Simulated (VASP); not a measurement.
A cell of NaI (rock salt) near equilibrium:

```xyz
2
Lattice="0.0000 3.1980 3.1980 3.1980 0.0000 3.1980 3.1980 3.1980 0.0000" Properties=species:S:1:pos:R:3 pbc="T T T"
Na     0.0000     0.0000     0.0000
I      3.1980     3.1980     3.1980
```

Computed with PBEsol GGA, VASP's PBE PAW potentials (set 64) (plane waves; VASP).

Unless said otherwise, spin-orbit coupling is left out, though it shifts the bands of the heavy elements here.

```csv
run,ΔE (meV/atom),σxx,σyy,σzz,"largest shear component, with its sign (GPa)",gap (eV)
as it is,0.0,0.07,0.07,0.07,0.00,3.60
after one change,0.7,0.34,0.34,0.34,0.00,3.64
```
Stress is in GPa, positive when the cell is compressed; gaps are those on the k-mesh, and 0.00 means metallic.

### Question
Name the change that produced these shifts.
A) biaxial strain of -4.0 % in the xz plane
B) biaxial strain of +3.0 % in the xy plane
C) isotropic strain of -0.5 %

### Answer
C, isotropic strain of -0.5 %

The compound is NaI in the rock salt structure.
